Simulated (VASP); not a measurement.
Output of a VASP run:

OSZICAR:
```
...
DAV:   1     0.384793006335E+03    0.38479E+03   -0.19228E+04  1312   0.118E+03
DAV:   2     0.200326810018E+02   -0.36476E+03   -0.35906E+03  1340   0.319E+02
DAV:   3    -0.195141085568E+02   -0.39547E+02   -0.38965E+02  1304   0.125E+02
DAV:   4    -0.209770180040E+02   -0.14629E+01   -0.14525E+01  1312   0.263E+01
DAV:   5    -0.210339951669E+02   -0.56977E-01   -0.56942E-01  1460   0.479E+00    0.509E+00
DAV:   6    -0.201794113843E+02    0.85458E+00   -0.21717E+00  1264   0.867E+00    0.321E+00
DAV:   7    -0.201825448944E+02   -0.31335E-02   -0.47580E-01  1252   0.321E+00    0.152E+00
DAV:   8    -0.201925869674E+02   -0.10042E-01   -0.76539E-02  1344   0.151E+00    0.498E-01
DAV:   9    -0.201916989286E+02    0.88804E-03   -0.75582E-03  1408   0.634E-01    0.152E-01
DAV:  10    -0.201921009362E+02   -0.40201E-03   -0.27392E-03  1208   0.229E-01    0.555E-02
DAV:  11    -0.201922195345E+02   -0.11860E-03   -0.21299E-04  1240   0.878E-02    0.317E-02
DAV:  12    -0.201922985425E+02   -0.79008E-04   -0.58377E-05  1052   0.442E-02    0.119E-02
DAV:  13    -0.201923228282E+02   -0.24286E-04   -0.13023E-05   760   0.372E-02    0.399E-03
DAV:  14    -0.201923503897E+02   -0.27561E-04   -0.40350E-06   720   0.148E-02    0.173E-03
DAV:  15    -0.201923781896E+02   -0.27800E-04   -0.19077E-06   708   0.919E-03    0.155E-03
DAV:  16    -0.201923967329E+02   -0.18543E-04   -0.10333E-06   684   0.705E-03    0.108E-03
DAV:  17    -0.201924248511E+02   -0.28118E-04   -0.18112E-06   716   0.591E-03    0.101E-03
DAV:  18    -0.201924302485E+02   -0.53975E-05   -0.45755E-07   652   0.418E-03
   1 F= -.21784494E+02 E0= -.21784494E+02  d E =-.217845E+02
       N       E                     dE             d eps       ncg     rms          rms(c)
DAV:   1    -0.201936095507E+02   -0.11847E-02   -0.24428E+00  1144   0.832E+00    0.356E-01
DAV:   2    -0.202005140209E+02   -0.69045E-02   -0.10752E-01  1544   0.270E+00    0.194E-01
DAV:   3    -0.201996699194E+02    0.84410E-03   -0.19169E-03  1564   0.331E-01    0.983E-02
DAV:   4    -0.201993621145E+02    0.30780E-03   -0.35028E-04  1544   0.185E-01    0.259E-02
DAV:   5    -0.201993461321E+02    0.15982E-04   -0.11419E-04  1396   0.833E-02    0.108E-02
DAV:   6    -0.201993508354E+02   -0.47032E-05   -0.84605E-06   696   0.330E-02
   2 F= -.21793186E+02 E0= -.21793186E+02  d E =-.869199E-02
       N       E                     dE             d eps       ncg     rms          rms(c)
DAV:   1    -0.201983217386E+02    0.10244E-02   -0.47480E-01  1136   0.365E+00    0.157E-01
DAV:   2    -0.201995813468E+02   -0.12596E-02   -0.20203E-02  1544   0.120E+00    0.847E-02
DAV:   3    -0.201994151280E+02    0.16622E-03   -0.39899E-04  1616   0.160E-01    0.426E-02
DAV:   4    -0.201993583139E+02    0.56814E-04   -0.67787E-05  1276   0.851E-02    0.112E-02
DAV:   5    -0.201993606702E+02   -0.23563E-05   -0.29576E-05   860   0.448E-02
   3 F= -.21793969E+02 E0= -.21793969E+02  d E =-.947450E-02
       N       E                     dE             d eps       ncg     rms          rms(c)
DAV:   1    -0.201994244097E+02   -0.66096E-04   -0.23215E-03  1152   0.258E-01    0.113E-02
DAV:   2    -0.201994362379E+02   -0.11828E-04   -0.94551E-05  1388   0.861E-02    0.618E-03
DAV:   3    -0.201994416237E+02   -0.53858E-05   -0.24792E-06   592   0.148E-02    0.305E-03
DAV:   4    -0.201994488118E+02   -0.71881E-05   -0.18283E-06   588   0.102E-02
   4 F= -.21794003E+02 E0= -.21794003E+02  d E =-.950858E-02
```

### OUTCAR
```
------------------------ aborting loop because EDIFF is reached ----------------------------------------
 Edisp (eV)   -1.59455
  FORCE on cell =-STRESS in cart. coord.  units (eV):
  Direction    XX          YY          ZZ          XY          YZ          ZX
  --------------------------------------------------------------------------------------
  Total      -0.11938    -0.11938     0.06584     0.00000     0.00000    -0.00000
  in kB      -0.56148    -0.56148     0.30969     0.00000     0.00000    -0.00000
  external pressure =       -0.27 kB  Pullay stress =        0.00 kB
  volume of cell :      340.64
      direct lattice vectors                 reciprocal lattice vectors
     4.131237580  0.000000000  0.000000000     0.242058216  0.139752383 -0.000000000
    -2.065618790  3.577756522  0.000000000     0.000000000  0.279504766 -0.000000000
     0.000000000  0.000000000 23.046415661     0.000000000  0.000000000  0.043390695
 POSITION                                       TOTAL-FORCE (eV/Angst)
 -----------------------------------------------------------------------------------
     -0.00000      2.38517      9.59451        -0.000000     -0.000000     -0.028490
     -0.00000      0.00000     13.45190         0.000000      0.000000      0.028490
      2.06562      3.57776      8.01697         0.000000     -0.000000     -0.005374
      2.06562      1.19258     11.52321         0.000000     -0.000000     -0.000000
     -0.00000      2.38517     15.02944        -0.000000      0.000000      0.005374
 -----------------------------------------------------------------------------------
    total drift:                                0.002129     -0.001227      0.000920
  FREE ENERGIE OF THE ION-ELECTRON SYSTEM (eV)
  ---------------------------------------------------
  free  energy   TOTEN  =       -21.7940027116 eV

  energy  without entropy=      -21.7940027116  energy(sigma->0) =      -21.79400271

 reached required accuracy - stopping structural energy minimisation
```
(Selected blocks of OUTCAR.)

File POSCAR:
```
Bi2Se3 monolayer
1
    4.1402155568     0.0000000000     0.0000000000
   -2.0701077784     3.5855316777     0.0000000000
    0.0000000000     0.0000000000    22.9465726239
Bi Se
2 3
Direct
  0.3333330000   0.6666670000   0.4155570000
  0.0000000000   0.0000000000   0.5844430000
  0.0000000000   0.0000000000   0.3485840000
  0.6666670000   0.3333330000   0.5000000000
  0.3333330000   0.6666670000   0.6514160000
```

**Question.** Reconstruct the remaining input files.

**Answer.** One answer among several that fit: the input of the run itself, PBE GGA with D3 dispersion (Becke-Johnson damping), plane waves, VASP's PBE PAW potentials (set 64).

**INCAR**
```
SYSTEM  =  Bi2Se3 monolayer
PREC  =  Normal; ENCUT  =  400; LREAL  =  .FALSE.
LASPH  =  .TRUE.
EDIFF  =  1E-5; NELM  =  100; NELMIN  =  4
ALGO  =  Normal; LMAXMIX  =  4
ISMEAR  =  0; SIGMA  =  0.05
GGA  =  PE; IVDW  =  12
IBRION  =  2; NSW  =  50; ISIF  =  4
EDIFFG  =  -0.03
LWAVE  =  .TRUE.; LCHARG  =  .FALSE.
```

### KPOINTS
```
Automatic mesh
0
gamma
12 12 1
```

POTCAR, in this order: Bi_d Se (PBE.64 set). Program: vasp_std.

The cell is a sheet with vacuum, built from Bi2Se3 (tetradymite).
